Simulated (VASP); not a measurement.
Method: vdW-DF-cx, VASP's PBE PAW potentials (set 64) (plane waves; VASP).

The input files of a VASP run:

POSCAR:
```
VN
1
    0.0000000000     2.0428076999     2.0428076999
    2.0428076999    -0.0000000000     2.0428076999
    2.0428076999     2.0428076999     0.0000000000
V N
1 1
Direct
  1.0000000000   1.0000000000   0.0000000000
  0.5000000000   0.5000000000   0.5000000000
```

**KPOINTS**
```
Automatic mesh
0
Gamma
14 14 14
0 0 0
```

**INCAR**
```
SYSTEM  =  VN
PREC  =  Accurate; ENCUT  =  520; LREAL  =  F
LASPH  =  T
EDIFF  =  1E-6; NELM  =  100; ALGO  =  Normal
LMAXMIX  =  4
ISMEAR  =  1; SIGMA  =  0.1
GGA  =  CX; LUSE_VDW  =  T; AGGAC  =  0.0
IBRION  =  2; NSW  =  60; ISIF  =  3
EDIFFG  =  -0.01
LWAVE  =  F; LCHARG  =  F
```

POTCAR, in this order: V_sv N (PBE.64 set). Program: vasp_std.

What VASP printed:

### OUTCAR
```
 ion  position               nearest neighbor table
   1  0.000  0.000  0.000-   2 2.04   2 2.04   2 2.04   2 2.04   2 2.04   2 2.04
   2  0.500  0.500  0.500-   1 2.04   1 2.04   1 2.04   1 2.04   1 2.04   1 2.04
  LATTYP: Found a face centered cubic cell.
 ALAT       =     4.0856153998
 Subroutine PRICEL returns:
 Original cell was already a primitive cell.
 Subroutine GETGRP returns: Found 48 space group operations
The static configuration has the point symmetry O_h .
The dynamic configuration has the point symmetry O_h .
 Subroutine INISYM returns: Found 48 space group operations
 Subroutine IBZKPT returns following result:
 Found    104 irreducible k-points:

 Following reciprocal coordinates:
            Coordinates               Weight
  0.000000  0.000000  0.000000      1.000000
  0.071429  0.000000  0.000000      8.000000
  0.142857  0.000000  0.000000      8.000000
  0.214286  0.000000  0.000000      8.000000
  0.285714  0.000000  0.000000      8.000000
  0.357143  0.000000  0.000000      8.000000
  0.428571  0.000000  0.000000      8.000000
  0.500000  0.000000  0.000000      4.000000
  0.071429  0.071429  0.000000      6.000000
...
```

OSZICAR:
```
       N       E                     dE             d eps       ncg     rms          rms(c)
DAV:   1     0.151595767516E+03    0.15160E+03   -0.10056E+04  2712   0.158E+03
DAV:   2    -0.130146741412E+02   -0.16461E+03   -0.15941E+03  2904   0.426E+02
DAV:   3    -0.206226167774E+02   -0.76079E+01   -0.74694E+01  2977   0.930E+01
DAV:   4    -0.207314808721E+02   -0.10886E+00   -0.10879E+00  3049   0.108E+01
DAV:   5    -0.207329507173E+02   -0.14698E-02   -0.14696E-02  3061   0.106E+00    0.318E+01
DAV:   6    -0.165949894446E+02    0.41380E+01   -0.31056E+01  3422   0.732E+01    0.956E+00
DAV:   7    -0.156766216269E+02    0.91837E+00   -0.76208E+00  3143   0.357E+01    0.103E+01
DAV:   8    -0.155784271334E+02    0.98194E-01   -0.94955E-01  2870   0.150E+01    0.206E+00
DAV:   9    -0.155348714753E+02    0.43556E-01   -0.11605E-01  3127   0.529E+00    0.320E-01
DAV:  10    -0.155346755513E+02    0.19592E-03   -0.71326E-03  2824   0.104E+00    0.293E-01
DAV:  11    -0.155344946220E+02    0.18093E-03   -0.66762E-04  2784   0.368E-01    0.512E-02
DAV:  12    -0.155345072131E+02   -0.12591E-04   -0.74346E-05  2764   0.119E-01    0.614E-02
DAV:  13    -0.155344995555E+02    0.76576E-05   -0.26959E-05  2744   0.709E-02    0.407E-03
DAV:  14    -0.155344995918E+02   -0.36325E-07   -0.44017E-07  1417   0.762E-03
   1 F= -.15534500E+02 E0= -.15534559E+02  d E =-.155345E+02
```

**OUTCAR**
```
------------------------ aborting loop because EDIFF is reached ----------------------------------------
  FORCE on cell =-STRESS in cart. coord.  units (eV):
  Direction    XX          YY          ZZ          XY          YZ          ZX
  --------------------------------------------------------------------------------------
  Total       -0.0010086     -0.0010086     -0.0010086     -0.0000000     -0.0000000      0.0000000
  in kB       -0.0947760     -0.0947760     -0.0947760     -0.0000000     -0.0000000      0.0000000
  external PRESSURE =      -0.0947760 kB  Pullay stress =       0.0000000 kB
  volume of cell :       17.05
      direct lattice vectors                 reciprocal lattice vectors
     0.000000000  2.042807700  2.042807700    -0.244761169  0.244761169  0.244761169
     2.042807700  0.000000000  2.042807700     0.244761169 -0.244761169  0.244761169
     2.042807700  2.042807700  0.000000000     0.244761169  0.244761169 -0.244761169
  FREE ENERGIE OF THE ION-ELECTRON SYSTEM (eV)
  ---------------------------------------------------
  free  energy   TOTEN  =       -15.5344995918 eV

  energy  without entropy=      -15.5346768769  energy(sigma->0) =      -15.53455869

 reached required accuracy - stopping structural energy minimisation
```
(Selected blocks of OUTCAR.)

The compound is VN in the rock salt structure, which distorts at low temperature. It was relaxed first. The start is the result of an earlier pass. The run is not spin-polarised, so no magnetic state was tried. VASP warned that the highest band is occupied, so more bands are needed.
